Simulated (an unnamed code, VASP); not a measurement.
## Two plane-wave programs on MoSeS

```
CELL_PARAMETERS angstrom
3.17856 0.00000 0.00000
-1.58928 2.75271 0.00000
0.00000 0.00000 32.00000
ATOMIC_POSITIONS crystal
Mo 0.00000 0.00000 0.50238
S 0.33333 0.66667 0.55119
Se 0.66667 0.33333 0.44643
```

The cell was built by a generator and needn't be a form met in nature.

Alike in both runs: functional PBE; dispersion D3(BJ); k mesh 6 × 6 × 1; occupations gaussian, width 0.1 eV; no spin polarisation.

The unnamed code relaxed the structure, and its values are those at the end. VASP's run is a single point on that final structure, the one shown.

|  | VASP | unnamed code |
| --- | --- | --- |
| version | VASP 6.6.1 | unnamed code |
| potentials or method | VASP PAW PBE potentials, release 64 (Mo_sv, S, Se) | scalar-relativistic, plane waves, PAW |
| plane-wave cutoff (eV) | 520 | 420 |
| valence electrons in the cell | 26 | 36 |

|  | VASP | unnamed code | unnamed code less VASP |
| --- | --- | --- | --- |
| gap on the k mesh at the Fermi level (eV) | none | none | - |
| rms of the force components (eV/Å) | 0.017 | 0.001 | -0.0160 |

A gap of «none» marks a metal or a gap that the smearing closes. The functional is the same, so the differences come from potentials, cutoffs and numerics. The two sets of potentials don't hold the same shells in valence.

Caveats: the k mesh is coarse (spacing up to 0.38 Å⁻¹), so the values aren't converged.

Time and hardware:

|  | unnamed code | VASP |
| --- | --- | --- |
| wall time | 57 s | not given |
| run on | 1 thread | 1 core |
| processor | Arm Neoverse V1 | Intel Xeon Platinum 8488C (Sapphire Rapids) |
| launch command | `dft run input.yaml --threads 1 --pin off --max-ram 3072MiB --backend cpu --events-out ev --progress --plain --runs-dir out` | `mpirun -np 1 vasp_std > vasp.out` |

Each run was timed once on a shared host, so it is rough. The unnamed code's time covers its whole relaxation, of 8 steps. The unnamed code was a development build.
